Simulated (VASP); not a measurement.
Input:

```xyz
4
Lattice="4.1867 2.0890 2.0890 2.0890 4.1867 2.0890 2.0890 2.0890 4.1867" Properties=species:S:1:pos:R:3 pbc="T T T"
Ni     0.0000     0.0000     0.0000
Ni     4.1823     4.1823     4.1823
O      2.0912     2.0912     2.0912
O      6.2735     6.2735     6.2735
```
Starting moments (μB, in the order of the record's atoms Ni Ni O O): 1.4 -1.4 0.0 0.0.

These are PBE GGA, VASP's PBE PAW potentials (set 64) (plane waves; VASP 6.6.1) values and carry that method's errors. Numerical set-up: 600 eV cut-off, 8×8×8 Γ-centred mesh, Gaussian smearing of 0.050 eV, potentials Ni O.

**Question.** Predict the cell moment, energy per atom (σ→0).

**Answer.** 
| Quantity | Result |
|---|---|
| cell moment | 0.00 μB |
| energy per atom (σ→0) | -5.873 eV/atom |

**Question.** Give the moment on each site (PAW-sphere projection).

**Answer.** 
```tsv
site	moment (μB)
Ni1	1.35
Ni2	-1.35
O3	0.00
O4	0.00
```

The absolute energy has meaning only against runs of the same code, potentials and settings.

The compound is NiO in the rock salt, AFM-II order structure. It was relaxed first.
